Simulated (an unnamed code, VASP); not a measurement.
# KRu2: VASP beside the unnamed code

```
K Ru
1.0
     3.70080    0.00000    0.00000
    -1.85040    3.20499    0.00000
     0.00000    0.00000    8.05768
K Ru
1 2
Cartesian
  0.0000 0.0000 0.0000
  1.8504 1.0683 5.0466
  0.0000 2.1367 3.0111
```

Alike in both runs: task relaxation of cell and atoms; functional PBE; k mesh 6 × 6 × 2; occupations gaussian, width 0.1 eV; no spin polarisation.

|  | VASP | unnamed code |
| --- | --- | --- |
| version | VASP 6.6.1 | unnamed code |
| potentials or method | VASP PAW PBE potentials, release 64 (K_sv, Ru_pv) | scalar-relativistic, plane waves, PAW |
| plane-wave cutoff (eV) | 600 | 420 |
| valence electrons in the cell | 37 | 41 |

```csv
,VASP,unnamed code,unnamed code less VASP
"gap on the k mesh at the Fermi level, each at its own relaxed structure (eV)",none,none,-
relaxed volume (Å³/atom),18.41,26.05,+7.646
relaxed cell length with the largest relative difference (Å),2.846,3.766,+0.9194
energy change over the relaxation (meV/atom),-1316,-1230,+86.9
```

A gap of «none» marks a metal or a gap that the smearing closes. One of these differences is far larger than is usual between the two programs; its cause wasn't traced. The two sets of potentials don't hold the same shells in valence.

Caveats: the k mesh is coarse (spacing up to 0.39 Å⁻¹), so the values aren't converged; the volume moved by over 15 % (VASP).

Run times:

- unnamed code: 18 s of wall time on 1 thread of an Arm Neoverse V2, started by `dft run input.yaml --threads 1 --pin off --max-ram 2048MiB --backend cpu --events-out ev --progress --plain --runs-dir out`.

Each run was timed once on a shared host, so it is rough. The unnamed code's time covers its whole relaxation, of 10 steps. The unnamed code was a development build. These times show the scale of the cost.
